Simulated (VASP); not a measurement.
Method: PBEsol GGA, VASP's PBE PAW potentials (set 64) (plane waves; VASP).

Input for VASP

### INCAR
```
ALGO = Normal
EDIFF = 1E-7
ENCUT = 400
GGA = PS
ICHARG = 11
ISMEAR = 0
LASPH = T
LCHARG = F
LMAXMIX = 4
LORBIT = 11
LREAL = F
LWAVE = F
NELM = 100
PREC = Accurate
SIGMA = 0.05
SYSTEM = InSe
```

KPOINTS:
```
k-points along high-symmetry lines
10
Line-mode
Reciprocal
  0.000000   0.000000   0.000000 ! GAMMA
  0.500000   0.000000   0.000000 ! M

  0.500000   0.000000   0.000000 ! M
  0.333333   0.333333   0.000000 ! K

  0.333333   0.333333   0.000000 ! K
  0.000000   0.000000   0.000000 ! GAMMA

  0.000000   0.000000   0.000000 ! GAMMA
  0.000000   0.000000   0.500000 ! A

  0.000000   0.000000   0.500000 ! A
  0.500000   0.000000   0.500000 ! L

  0.500000   0.000000   0.500000 ! L
  0.333333   0.333333   0.500000 ! H

  0.333333   0.333333   0.500000 ! H
  0.000000   0.000000   0.500000 ! A

  0.500000   0.000000   0.500000 ! L
  0.500000   0.000000   0.000000 ! M

  0.333333   0.333333   0.500000 ! H
  0.333333   0.333333   0.000000 ! K
```

**POSCAR**
```
InSe
1
    4.0053735312     0.0000000000     0.0000000000
   -2.0026867655     3.4687553704     0.0000000000
    0.0000000000     0.0000000000    16.9830451255
In Se
4 4
Direct
  0.3333330000   0.6666670000   0.3317023471
  0.6666670000   0.3333330000   0.6682976529
  0.6666670000   0.3333330000   0.8317023471
  0.3333330000   0.6666670000   0.1682976529
  0.3333330000   0.6666670000   0.5926921960
  0.6666670000   0.3333330000   0.4073078040
  0.6666670000   0.3333330000   0.0926921960
  0.3333330000   0.6666670000   0.9073078040
```

POTCAR, in this order: In_d Se (PBE.64 set). Program: vasp_std. Read from the step before: CHGCAR.

Output of the run:

**OUTCAR**
```
 ion  position               nearest neighbor table
   1  0.333  0.667  0.332-   6 2.65   6 2.65   6 2.65   4 2.78
   2  0.667  0.333  0.668-   5 2.65   5 2.65   5 2.65   3 2.78
   3  0.667  0.333  0.832-   8 2.65   8 2.65   8 2.65   2 2.78
   4  0.333  0.667  0.168-   7 2.65   7 2.65   7 2.65   1 2.78
   5  0.333  0.667  0.593-   2 2.65   2 2.65   2 2.65
   6  0.667  0.333  0.407-   1 2.65   1 2.65   1 2.65
   7  0.667  0.333  0.093-   4 2.65   4 2.65   4 2.65
   8  0.333  0.667  0.907-   3 2.65   3 2.65   3 2.65
  LATTYP: Found a hexagonal cell.
 ALAT       =     4.0053735312
 C/A-ratio  =     4.2400652506
 Subroutine PRICEL returns:
 Original cell was already a primitive cell.
 Subroutine GETGRP returns: Found 24 space group operations
The static configuration has the point symmetry D_3d.
 The point group associated with its full space group is D_6h.
The dynamic configuration has the point symmetry D_3d.
 Subroutine INISYM returns: Found 24 space group operations
   k-points           NKPTS =     90   k-points in BZ     NKDIM =     90   number of bands    NBANDS=     45
   number of dos      NEDOS =    301   number of ions     NIONS =      8
   total plane-waves  NPLWV =  87808
   dimension x,y,z NGX =    28 NGY =   28 NGZ =  112
   dimension x,y,z NGXF=    56 NGYF=   56 NGZF=  224
   ions per type =               4   4
   PREC   = accura    normal or accurate (medium, high low for compatibility)
   ISTART =      0    job   : 0-new  1-cont  2-samecut
   ICHARG =     11    charge: 1-file 2-atom 10-const
   ISPIN  =      1    spin polarized calculation?
   LNONCOLLINEAR =      F non collinear calculations
   LSORBIT =      F    spin-orbit coupling
   INIWAV =      1    electr: 0-lowe 1-rand  2-diag
   ENCUT  =  400.0 eV  29.40 Ry    5.42 a.u.   6.53  6.53 27.70*2*pi/ulx,y,z
   NELM   =    100;   NELMIN=  2; NELMDL= -5     # of ELM steps
   EDIFF  = 0.1E-06   stopping-criterion for ELM
   LREAL  =      F    real-space projection
   NLSPLINE    = F    spline interpolate recip. space projectors
   LMAXMIX     =    4 max onsite mixed and CHGCAR
   VOSKOWN=      0    Vosko Wilk Nusair interpolation
   EDIFFG = 0.1E-05   stopping-criterion for IOM
   NSW    =      0    number of steps for IOM
   NBLOCK =      1;   KBLOCK =      1    inner block; outer block
   IBRION =     -1    ionic relax: 0-MD 1-quasi-New 2-CG
   NFREE  =      0    steps in history (QN), initial steepest desc. (CG)
   ISIF   =      2    stress and relaxation
   ISYM   =      2    0-nonsym 1-usesym 2-fastsym
   TEIN   =    0.0    initial temperature
   TEBEG  =    0.0;   TEEND  =   0.0 temperature during run
   SMASS  =  -3.00    Nose mass-parameter (am)
   PSTRESS=    0.0 pullay stress
   NELECT =      76.0000    total number of electrons
   EFERMI =   0.00;   METHOD = LEGACY
   ISMEAR =     0;   SIGMA  =   0.05  broadening in eV -4-tet -1-fermi 0-gaus
   IALGO  =     38    algorithm
   LDIAG  =      T    sub-space diagonalisation (order eigenvalues)
   IMIX   =      4    mixing-type and parameters
     AMIX     =   0.40;   BMIX     =  1.00
     AMIX_MAG =   1.60;   BMIX_MAG =  1.00
     AMIN     =   0.10
   GGA     = PS    functional components
   VOSKOWN =     0    Vosko Wilk Nusair interpolation
   LHFCALC =     F    Hartree Fock is set to
   LHFONE  =     F    Hartree Fock one center treatment
   AEXX    =    0.0000 exact exchange contribution
   IVDW    =     0    specifies the selected vdW correction
   LEPSILON=     F    determine dielectric tensor
   LRPA    =     F    only Hartree local field effects (RPA)
  energy-cutoff  :      400.00
  volume of cell :      235.96
      direct lattice vectors                 reciprocal lattice vectors
     4.005373531  0.000000000  0.000000000     0.249664605  0.144143921  0.000000000
    -2.002686766  3.468755370  0.000000000     0.000000000  0.288287842  0.000000000
     0.000000000  0.000000000 16.983045125     0.000000000  0.000000000  0.058882255
 k-point     1 :   0.0000 0.0000 0.0000  plane waves:    4315
 k-point     2 :   0.0556 0.0000 0.0000  plane waves:    4339
...
```

File OSZICAR:
```
       N       E                     dE             d eps       ncg     rms          rms(c)
DAV:   1     0.709308135612E+03    0.70931E+03   -0.29963E+04  8164   0.159E+03
DAV:   2     0.753674761263E+02   -0.63394E+03   -0.62025E+03  8217   0.431E+02
DAV:   3    -0.230505609101E+02   -0.98418E+02   -0.94638E+02  9870   0.187E+02
DAV:   4    -0.292364904947E+02   -0.61859E+01   -0.61350E+01  9420   0.468E+01
DAV:   5    -0.294659255259E+02   -0.22944E+00   -0.22925E+00 10464   0.874E+00
DAV:   6    -0.294754408683E+02   -0.95153E-02   -0.95150E-02 12966   0.168E+00
DAV:   7    -0.294756149965E+02   -0.17413E-03   -0.17413E-03 12305   0.218E-01
DAV:   8    -0.294756208090E+02   -0.58125E-05   -0.58127E-05 12485   0.381E-02
DAV:   9    -0.294756210156E+02   -0.20661E-06   -0.20685E-06 11207   0.723E-03
DAV:  10    -0.294756210231E+02   -0.74469E-08   -0.77412E-08  6675   0.175E-03
   1 F= -.29475621E+02 E0= -.29475621E+02  d E =-.333328E-10
```

### OUTCAR
```
 val. band max:        3.8145034888   @ k =   0.0000   0.0000   0.0000

 cond. band min:       4.2391647096   @ k =   0.0000   0.0000   0.0000



 k-point     1 :       0.0000    0.0000    0.0000
  band No.  band energies     occupation
      1     -10.8713      2.00000
      2     -10.8708      2.00000
      3     -10.6724      2.00000
      4     -10.6724      2.00000
      5     -10.6721      2.00000
      6     -10.6721      2.00000
      7     -10.5826      2.00000
      8     -10.5826      2.00000
      9     -10.5824      2.00000
     10     -10.5824      2.00000
     11     -10.5741      2.00000
     12     -10.5741      2.00000
     13     -10.5741      2.00000
     14     -10.5741      2.00000
     15     -10.3887      2.00000
     16     -10.3886      2.00000
     17     -10.3885      2.00000
     18     -10.3885      2.00000
     19     -10.3836      2.00000
     20     -10.3761      2.00000
     21      -9.6407      2.00000
     22      -9.4882      2.00000
     23      -9.4138      2.00000
     24      -9.2533      2.00000
     25      -2.4984      2.00000
     26      -2.1888      2.00000
     27      -0.4202      2.00000
     28       0.4025      2.00000
     29       2.3383      2.00000
     30       2.5372      2.00000
     31       2.5372      2.00000
     32       2.6126      2.00000
     33       2.6126      2.00000
     34       2.7015      2.00000
     35       2.7015      2.00000
     36       2.7808      2.00000
     37       2.7809      2.00000
     38       3.8145      2.00000
     39       4.2392      0.00000
     40       5.5027      0.00000
     41       5.9275      0.00000
     42       5.9339      0.00000
     43       8.0923      0.00000
     44       8.1216      0.00000
     45       8.2163      0.00000

 k-point     2 :       0.0556    0.0000    0.0000
  band No.  band energies     occupation
      1     -10.8711      2.00000
      2     -10.8707      2.00000
      3     -10.6863      2.00000
      4     -10.6846      2.00000
...
```

The density is held fixed in this step, so its total energy and stress have no physical meaning. Without a dispersion term in the relaxation, distances and binding between the weakly bound layers, chains or molecules are unreliable, and so is what depends on them. Unless said otherwise, spin-orbit coupling is left out, though it shifts the bands of the heavy elements here.

The structure comes from a computed database's InSe entry (P6_3/mmc). It was relaxed first.
